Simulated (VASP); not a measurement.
Level of theory: PBE GGA, VASP's PBE PAW potentials (set 64) (plane waves; VASP).

VASP ran on this input.

File POSCAR:
```
C32GeSi31
1.0
  8.7583314356   0.0000000000   0.0000000000
  0.0000000000   8.7583314356   0.0000000000
  0.0000000000   0.0000000000   8.7583314356
Si C Ge
31 32 1
Cartesian
  4.3791657178   0.0000000000   0.0000000000
  6.5687485767   2.1895828589   0.0000000000
  6.5687485767   0.0000000000   2.1895828589
  0.0000000000   0.0000000000   0.0000000000
  2.1895828589   2.1895828589   0.0000000000
  4.3791657178   4.3791657178   0.0000000000
  6.5687485767   6.5687485767   0.0000000000
  2.1895828589   0.0000000000   2.1895828589
  4.3547650064   2.1463342183   2.2324899246
  6.5578094207   4.3669916371   2.2048048389
  4.3791657178   0.0000000000   4.3791657178
  6.5958293375   2.1706911380   4.4271964074
  6.5687485767   0.0000000000   6.5687485767
  0.0000000000   4.3791657178   0.0000000000
  2.1895828589   6.5687485767   0.0000000000
  0.0000000000   2.1895828589   2.1895828589
  2.1583681657   4.4016921463   2.2013803313
  4.3876350243   6.5792147828   2.1701831548
  0.0000000000   0.0000000000   4.3791657178
  2.2294683003   2.1815602273   4.3843944417
  6.5227848533   6.5518187220   4.3725882109
  2.1895828589   0.0000000000   6.5687485767
  4.3976633138   2.1474815597   6.5693704182
  6.5376915334   4.4153551433   6.5640453527
  0.0000000000   6.5687485767   2.1895828589
  0.0000000000   4.3791657178   4.3791657178
  2.2080892132   6.6086865680   4.3618417382
  0.0000000000   2.1895828589   6.5687485767
  2.2347145408   4.3478108913   6.6145546501
  4.4149522600   6.5589917955   6.6122774839
  0.0000000000   6.5687485767   6.5687485767
  5.4739571473   1.0947914295   1.0947914295
  7.6635400062   3.2843742884   1.0947914295
  7.6635400062   1.0947914295   3.2843742884
  1.0947914295   1.0947914295   1.0947914295
  3.2843742884   3.2843742884   1.0947914295
  5.4739571473   5.4739571473   1.0947914295
  7.6635400062   7.6635400062   1.0947914295
  3.2843742884   1.0947914295   3.2843742884
  5.4786428546   3.3313101865   3.3242772464
  7.6635400062   5.4739571473   3.2843742884
  5.4739571473   1.0947914295   5.4739571473
  7.6635400062   3.2843742884   5.4739571473
  7.6635400062   1.0947914295   7.6635400062
  1.0947914295   5.4739571473   1.0947914295
  3.2843742884   7.6635400062   1.0947914295
  1.0947914295   3.2843742884   3.2843742884
  3.2949981444   5.4931291348   3.2884293958
  5.4739571473   7.6635400062   3.2843742884
  1.0947914295   1.0947914295   5.4739571473
  3.2965658857   3.3314152865   5.4905892186
  5.4500556608   5.4328280228   5.4914212601
  7.6635400062   7.6635400062   5.4739571473
  3.2843742884   1.0947914295   7.6635400062
  5.4739571473   3.2843742884   7.6635400062
  7.6635400062   5.4739571473   7.6635400062
  1.0947914295   7.6635400062   3.2843742884
  1.0947914295   5.4739571473   5.4739571473
  3.2843742884   7.6635400062   5.4739571473
  1.0947914295   3.2843742884   7.6635400062
  3.2843742884   5.4739571473   7.6635400062
  5.4739571473   7.6635400062   7.6635400062
  1.0947914295   7.6635400062   7.6635400062
  4.3738318940   4.3514893905   4.4179038177
```

**KPOINTS**
```
Automatic mesh
0
Gamma
1 1 1
0 0 0
```

### INCAR
```
# general
SYSTEM =C32GeSi31
PREC   =Normal
ENCUT  =400
LREAL  =Auto
LASPH  =T
ISYM   =0
NELECT =258.0

# electronic loop
EDIFF  =1E-5
NELM   =100
NELMIN =4
ALGO   =Fast
LMAXMIX=4

# smearing
ISMEAR =0
SIGMA  =0.05

# functional
GGA    =PE

# ions
IBRION =2
NSW    =60
ISIF   =2
EDIFFG =-0.03

# output
LWAVE  =F
LCHARG =F
```

POTCAR, in this order: Si C Ge (PBE.64 set). Program: vasp_gam.

Output

### OUTCAR
```
 ion  position               nearest neighbor table
   1  0.500  0.000  0.000-  32 1.90  46 1.90  54 1.90  62 1.90  23 3.07  30 3.07  18 3.08   2 3.10
                            22 3.10   3 3.10   5 3.10   7 3.10   8 3.10  13 3.10  15 3.10   9 3.10
   2  0.750  0.250  0.000-  32 1.90  33 1.90  44 1.90  55 1.90  23 3.08  14 3.10  16 3.10   1 3.10
                            28 3.10   3 3.10   4 3.10   6 3.10  13 3.10  10 3.10  24 3.13   9 3.14
   3  0.750  0.000  0.250-  32 1.90  34 1.90  38 1.90  49 1.90  18 3.08   9 3.08  16 3.10   2 3.10
                            19 3.10  25 3.10   4 3.10   7 3.10   1 3.10  11 3.10  21 3.10  12 3.12
   4  0.000  0.000  0.000-  35 1.90  38 1.90  44 1.90  63 1.90   8 3.10  13 3.10  15 3.10  16 3.10
                            22 3.10  25 3.10  28 3.10  31 3.10   2 3.10   3 3.10   5 3.10   7 3.10
   5  0.250  0.250  0.000-  35 1.90  36 1.90  54 1.90  60 1.90  29 3.04  16 3.10  22 3.10  28 3.10
                             1 3.10   4 3.10   6 3.10   8 3.10  14 3.10  23 3.11   9 3.11  17 3.12
   6  0.500  0.500  0.000-  36 1.90  37 1.90  55 1.90  61 1.90  29 3.03  30 3.06  24 3.08  18 3.09
                             2 3.10   5 3.10   7 3.10  15 3.10  10 3.10  23 3.13  17 3.13
   7  0.750  0.750  0.000-  37 1.90  38 1.90  56 1.90  62 1.90  30 3.04  24 3.07  18 3.08   3 3.10
                            25 3.10   4 3.10  31 3.10   6 3.10  13 3.10  14 3.10   1 3.10  10 3.12
   8  0.250  0.000  0.250-  35 1.90  39 1.90  46 1.90  57 1.90   9 3.05  27 3.06  20 3.09  18 3.10
                            19 3.10   5 3.10  25 3.10   1 3.10  11 3.10  15 3.10  16 3.10   4 3.10
   9  0.497  0.245  0.255-  39 1.83  32 1.91  36 1.93  40 1.96  20 3.02  11 3.04   8 3.05   3 3.08
                             1 3.10   5 3.11  10 3.13  12 3.14   2 3.14  17 3.15
  10  0.749  0.499  0.252-  40 1.87  41 1.90  33 1.90  37 1.91  21 3.08  26 3.09  16 3.10   2 3.10
                            18 3.10   6 3.10  25 3.11  14 3.12   7 3.12  12 3.12   9 3.13
  11  0.500  0.000  0.500-  39 1.90  42 1.90  49 1.90  59 1.90   9 3.04  27 3.06  20 3.06  23 3.07
                            21 3.08   3 3.10  22 3.10  13 3.10   8 3.10  12 3.10  18 3.10  30 3.13
  12  0.753  0.248  0.505-  43 1.86  42 1.87  34 1.90  40 1.95  28 3.04  13 3.05  19 3.06  23 3.07
                            26 3.09  24 3.10  11 3.10  16 3.11   3 3.12  10 3.12   9 3.14
...
```

OSZICAR:
```
...
DAV:   1    -0.456958900069E+03   -0.32867E+00   -0.39287E+01   336   0.160E+01    0.162E+00
RMM:   2    -0.456975164011E+03   -0.16264E-01   -0.77728E-01   324   0.212E+00    0.767E-01
RMM:   3    -0.456965440333E+03    0.97237E-02   -0.13920E-01   327   0.825E-01    0.372E-01
RMM:   4    -0.456965912945E+03   -0.47261E-03   -0.29065E-02   330   0.358E-01    0.179E-01
RMM:   5    -0.456966113587E+03   -0.20064E-03   -0.45165E-03   337   0.152E-01    0.888E-02
RMM:   6    -0.456966191010E+03   -0.77423E-04   -0.11132E-03   335   0.725E-02    0.261E-02
RMM:   7    -0.456966198548E+03   -0.75378E-05   -0.25093E-04   335   0.329E-02    0.156E-02
RMM:   8    -0.456966202203E+03   -0.36551E-05   -0.62381E-05   282   0.169E-02
   3 F= -.45696620E+03 E0= -.45693211E+03  d E =-.918762E+00
       N       E                     dE             d eps       ncg     rms          rms(c)
DAV:   1    -0.457048442085E+03   -0.82244E-01   -0.12678E+01   344   0.941E+00    0.102E+00
RMM:   2    -0.457055764109E+03   -0.73220E-02   -0.33392E-01   324   0.140E+00    0.501E-01
RMM:   3    -0.457053017409E+03    0.27467E-02   -0.57688E-02   327   0.536E-01    0.282E-01
RMM:   4    -0.457052804938E+03    0.21247E-03   -0.15596E-02   330   0.247E-01    0.118E-01
RMM:   5    -0.457052935344E+03   -0.13041E-03   -0.24807E-03   337   0.109E-01    0.724E-02
RMM:   6    -0.457052944339E+03   -0.89950E-05   -0.55562E-04   326   0.538E-02    0.170E-02
RMM:   7    -0.457052948952E+03   -0.46126E-05   -0.11696E-04   332   0.239E-02    0.125E-02
RMM:   8    -0.457052950825E+03   -0.18734E-05   -0.34760E-05   223   0.126E-02
   4 F= -.45705295E+03 E0= -.45702397E+03  d E =-.867486E-01
       N       E                     dE             d eps       ncg     rms          rms(c)
DAV:   1    -0.457058119895E+03   -0.51709E-02   -0.48362E-01   376   0.183E+00    0.199E-01
RMM:   2    -0.457058373992E+03   -0.25410E-03   -0.12554E-02   324   0.273E-01    0.976E-02
RMM:   3    -0.457058279784E+03    0.94208E-04   -0.21483E-03   329   0.104E-01    0.570E-02
RMM:   4    -0.457058260099E+03    0.19686E-04   -0.57395E-04   327   0.478E-02    0.231E-02
RMM:   5    -0.457058265788E+03   -0.56892E-05   -0.99150E-05   326   0.220E-02
   5 F= -.45705827E+03 E0= -.45702813E+03  d E =-.920636E-01
       N       E                     dE             d eps       ncg     rms          rms(c)
DAV:   1    -0.457087844367E+03   -0.29584E-01   -0.33422E+00   332   0.485E+00    0.593E-01
RMM:   2    -0.457085467878E+03    0.23765E-02   -0.74636E-02   324   0.674E-01    0.229E-01
RMM:   3    -0.457084813330E+03    0.65455E-03   -0.11318E-02   326   0.255E-01    0.125E-01
RMM:   4    -0.457084698570E+03    0.11476E-03   -0.34516E-03   328   0.115E-01    0.422E-02
RMM:   5    -0.457084729822E+03   -0.31253E-04   -0.49378E-04   336   0.494E-02    0.275E-02
RMM:   6    -0.457084736219E+03   -0.63963E-05   -0.13000E-04   332   0.241E-02    0.638E-03
RMM:   7    -0.457084737145E+03   -0.92629E-06   -0.23214E-05   205   0.106E-02
   6 F= -.45708474E+03 E0= -.45706274E+03  d E =-.264714E-01
       N       E                     dE             d eps       ncg     rms          rms(c)
DAV:   1    -0.457085575719E+03   -0.83950E-03   -0.12676E-01   384   0.945E-01    0.112E-01
RMM:   2    -0.457085528638E+03    0.47081E-04   -0.27872E-03   324   0.131E-01    0.440E-02
RMM:   3    -0.457085508035E+03    0.20603E-04   -0.42785E-04   326   0.495E-02    0.247E-02
RMM:   4    -0.457085503531E+03    0.45035E-05   -0.13288E-04   328   0.226E-02    0.833E-03
RMM:   5    -0.457085504658E+03   -0.11272E-05   -0.18205E-05   202   0.977E-03
   7 F= -.45708550E+03 E0= -.45706523E+03  d E =-.272389E-01
       N       E                     dE             d eps       ncg     rms          rms(c)
DAV:   1    -0.457101331592E+03   -0.15828E-01   -0.11313E+00   324   0.280E+00    0.419E-01
RMM:   2    -0.457101572242E+03   -0.24065E-03   -0.52579E-02   324   0.569E-01    0.200E-01
RMM:   3    -0.457100994951E+03    0.57729E-03   -0.69594E-03   325   0.209E-01    0.977E-02
RMM:   4    -0.457100993783E+03    0.11678E-05   -0.18554E-03   330   0.897E-02    0.358E-02
RMM:   5    -0.457101023086E+03   -0.29303E-04   -0.28900E-04   342   0.375E-02    0.190E-02
RMM:   6    -0.457101028455E+03   -0.53696E-05   -0.63955E-05   292   0.178E-02
   8 F= -.45710103E+03 E0= -.45709405E+03  d E =-.155238E-01
       N       E                     dE             d eps       ncg     rms          rms(c)
DAV:   1    -0.457101484464E+03   -0.46138E-03   -0.43877E-02   384   0.549E-01    0.694E-02
RMM:   2    -0.457101583394E+03   -0.98930E-04   -0.17766E-03   324   0.106E-01    0.359E-02
RMM:   3    -0.457101577422E+03    0.59716E-05   -0.23526E-04   326   0.388E-02    0.196E-02
RMM:   4    -0.457101577318E+03    0.10359E-06   -0.72457E-05   301   0.177E-02
   9 F= -.45710158E+03 E0= -.45709668E+03  d E =-.160727E-01
       N       E                     dE             d eps       ncg     rms          rms(c)
DAV:   1    -0.457104212069E+03   -0.26346E-02   -0.63338E-01   324   0.203E+00    0.268E-01
RMM:   2    -0.457106446986E+03   -0.22349E-02   -0.31019E-02   324   0.449E-01    0.149E-01
RMM:   3    -0.457106371139E+03    0.75847E-04   -0.35977E-03   327   0.159E-01    0.885E-02
RMM:   4    -0.457106319752E+03    0.51387E-04   -0.12867E-03   325   0.746E-02    0.270E-02
RMM:   5    -0.457106317004E+03    0.27486E-05   -0.15071E-04   330   0.303E-02    0.177E-02
RMM:   6    -0.457106320662E+03   -0.36580E-05   -0.75703E-05   317   0.167E-02
  10 F= -.45710632E+03 E0= -.45710567E+03  d E =-.474334E-02
       N       E                     dE             d eps       ncg     rms          rms(c)
DAV:   1    -0.457107178224E+03   -0.86122E-03   -0.49339E-02   324   0.577E-01    0.765E-02
RMM:   2    -0.457107374058E+03   -0.19583E-03   -0.27017E-03   324   0.131E-01    0.422E-02
RMM:   3    -0.457107369300E+03    0.47584E-05   -0.29984E-04   327   0.459E-02    0.271E-02
RMM:   4    -0.457107360629E+03    0.86711E-05   -0.12068E-04   322   0.225E-02    0.793E-03
RMM:   5    -0.457107359914E+03    0.71429E-06   -0.12404E-05   193   0.917E-03
  11 F= -.45710736E+03 E0= -.45710611E+03  d E =-.578260E-02
       N       E                     dE             d eps       ncg     rms          rms(c)
DAV:   1    -0.457109420471E+03   -0.20598E-02   -0.19604E-01   324   0.116E+00    0.139E-01
RMM:   2    -0.457109885393E+03   -0.46492E-03   -0.73010E-03   324   0.215E-01    0.714E-02
RMM:   3    -0.457109862203E+03    0.23190E-04   -0.93610E-04   327   0.773E-02    0.414E-02
RMM:   4    -0.457109847529E+03    0.14674E-04   -0.27473E-04   325   0.353E-02    0.124E-02
RMM:   5    -0.457109849771E+03   -0.22419E-05   -0.39650E-05   231   0.147E-02
  12 F= -.45710985E+03 E0= -.45710730E+03  d E =-.248986E-02
       N       E                     dE             d eps       ncg     rms          rms(c)
DAV:   1    -0.457109851967E+03   -0.44371E-05   -0.24142E-04   360   0.412E-02    0.482E-03
RMM:   2    -0.457109852104E+03   -0.13721E-06   -0.75475E-06   191   0.657E-03    0.235E-03
RMM:   3    -0.457109852099E+03    0.42855E-08   -0.10231E-06   169   0.245E-03    0.146E-03
RMM:   4    -0.457109852057E+03    0.42812E-07   -0.32095E-08    58   0.110E-03
  13 F= -.45710985E+03 E0= -.45710737E+03  d E =-.249214E-02
       N       E                     dE             d eps       ncg     rms          rms(c)
DAV:   1    -0.457110256811E+03   -0.40471E-03   -0.66262E-02   324   0.685E-01    0.661E-02
RMM:   2    -0.457110261537E+03   -0.47259E-05   -0.10304E-03   324   0.794E-02    0.287E-02
RMM:   3    -0.457110242919E+03    0.18618E-04   -0.20626E-04   327   0.319E-02    0.117E-02
RMM:   4    -0.457110244368E+03   -0.14485E-05   -0.40150E-05   242   0.133E-02
  14 F= -.45711024E+03 E0= -.45710781E+03  d E =-.392311E-03
```

File OUTCAR:
```
------------------------ aborting loop because EDIFF is reached ----------------------------------------
  FORCE on cell =-STRESS in cart. coord.  units (eV):
  Direction    XX          YY          ZZ          XY          YZ          ZX
  --------------------------------------------------------------------------------------
  Total       21.9344233     21.8162863     21.8002601      0.0345681     -0.0690781     -0.0891864
  in kB       52.3085492     52.0268198     51.9886009      0.0824370     -0.1647353     -0.2126890
  external PRESSURE =      52.1079900 kB  Pullay stress =       0.0000000 kB
  volume of cell :      671.84
      direct lattice vectors                 reciprocal lattice vectors
     8.758331436  0.000000000  0.000000000     0.114176999  0.000000000  0.000000000
     0.000000000  8.758331436  0.000000000     0.000000000  0.114176999  0.000000000
     0.000000000  0.000000000  8.758331436     0.000000000  0.000000000  0.114176999
  FREE ENERGIE OF THE ION-ELECTRON SYSTEM (eV)
  ---------------------------------------------------
  free  energy   TOTEN  =      -457.1102443677 eV

  energy  without entropy=     -457.1053801792  energy(sigma->0) =     -457.10781227

 reached required accuracy - stopping structural energy minimisation
```
(Selected blocks of OUTCAR.)

**CONTCAR**
```
C32GeSi31
   1.00000000000000
     8.7583314356000006    0.0000000000000000    0.0000000000000000
     0.0000000000000000    8.7583314356000006    0.0000000000000000
     0.0000000000000000    0.0000000000000000    8.7583314356000006
  Si              C               Ge
    31    32     1
Direct
     0.5012528919127985    0.0010173743305111    0.9994161259826202
     0.7489650174124054    0.2485478602117674    0.9990340569650591
     0.7490127261357332    0.0010993336940619    0.2515193652505310
     0.0012944044014790    0.0010802260014169    0.9993551836887873
     0.2486667086609305    0.2485301187847768    0.9994726435777853
     0.5014321298519627    0.5011861904411272    0.9993230256478360
     0.7490702102003951    0.7489052472714964    0.9994367771895717
     0.2486762428764622    0.0013797710459488    0.2516039747332499
     0.5016662497047545    0.2474245289578961    0.2502584953517070
     0.7503953148821493    0.5007292314474072    0.2502150116861329
     0.5014704545429857    0.0011346787427102    0.4992149194709829
     0.7504781287352892    0.2474662449326551    0.4989340795260704
     0.7490351889902476    0.0012980032636745    0.7518620128387374
     0.0011489185246089    0.5011165909250780    0.9994159087710741
     0.2485726305911262    0.7488772179617894    0.9990044450116949
     0.0015719405000451    0.2485946311111075    0.2515662235805077
     0.2475106518879883    0.5015801962199524    0.2501426677657234
     0.5009113251957418    0.7502974724119823    0.2500776622591450
     0.0011683293492155    0.0010492304407590    0.4992746513353477
     0.2472622121591894    0.2472195122008100    0.4996797371147870
     0.7503021530101318    0.7502529017819046    0.4995726192183284
     0.2485950852088116    0.0011007638721095    0.7519369726753705
     0.5009205451989169    0.2472357343985578    0.7531698560243929
     0.7503942873226656    0.5015312730606828    0.7529934251810608
     0.0011387940768003    0.7489407737736946    0.2516033005439805
     0.0013585342708164    0.5012400584875237    0.4992383994713153
     0.2476027155879214    0.7503581849475683    0.4988901463738254
     0.0012029293803051    0.2485007973417672    0.7520301126445703
     0.2473957658316562    0.5006923586607153    0.7532267554988226
     0.5016583344527940    0.7503034787429835    0.7530852606848141
     0.0015638908117178    0.7488151004400054    0.7517439141465653
     0.6252689407293529    0.1242485110906197    0.1247230284383240
     0.8757028888423286    0.3746347263470470    0.1248814589295560
     0.8758952770719928    0.1242976205935809    0.3752281380284411
     0.1251284212610753    0.1249415897057202    0.1255484823706987
     0.3749595477832424    0.3748477425918533    0.1256456970793232
     0.6252193473065429    0.6249712459264283    0.1255798653105959
     0.8750419957570974    0.8749188401994922    0.1256255880853322
     0.3752465311048191    0.1250827397174584    0.3754884805012432
     0.6304118657710397    0.3697088803602680    0.3702293587526454
     0.8750440760352055    0.6249635527963924    0.3754853834279345
     0.6252983411454826    0.1250955489951352    0.6253419563740603
     0.8751221345717061    0.3748496840056654    0.6256943426207140
     0.8750997294720625    0.1248740240869672    0.8755769079217470
     0.1242442628943602    0.6252290975282225    0.1247099783665439
     0.3746999556373560    0.8755587532703337    0.1248291764671635
     0.1252521788877660    0.3751574878038357    0.3753737419992185
     0.3698059596226975    0.6303142011222460    0.3700905262995658
     0.6251361492867435    0.8749037423315138    0.3753651578925725
     0.1241847140574577    0.1241449615884462    0.6257220110462444
     0.3692981186541855    0.3691744290679703    0.6311743216480911
     0.6303628467721216    0.6303003708978514    0.6307733308605175
     0.8756796844450641    0.8754810411170484    0.6256434161546178
     0.3748728800614047    0.1241638823345348    0.8763259766179584
     0.6252268181739539    0.3751117851251954    0.8753165048441252
     0.8759004923458485    0.6251812934449378    0.8761847534490981
     0.1243754039936552    0.8757634996716513    0.3752541111193824
     0.1253924588301578    0.6250076742163669    0.6253092967532798
     0.3749987292307325    0.8749632439660480    0.6256867551020195
     0.1242844364167228    0.3747490082226303    0.8764070932886261
     0.3752487563997036    0.6249974102539407    0.8754333448918525
     0.6253530951008631    0.8756931894971283    0.8762545585944310
     0.1250164889240838    0.8749310156939820    0.8754658442828260
     0.5010187617451339    0.5009211205250401    0.4995236822708680
```

At this cut-off the stress carries a Pulay error, which pulls relaxed volumes low. The cell is charged, with a uniform compensating background; neither the total energy nor the pressure is corrected for this, so the printed pressure is not that of a real crystal. The supercell is sampled at Γ alone, which is coarse: total energies, pressure and levels can be off, energies of defects by several tenths of an eV.

The cell is a supercell with a defect, built from SiC (zinc blende): Ge_Si, charge -2. Ge has as many valence electrons as Si, and the two extra electrons sit at the bottom of the conduction band, not in a deep level of the defect, so this is not a true charge state of Ge_Si. The run is not spin-polarised, so no state with unpaired spins was tried.
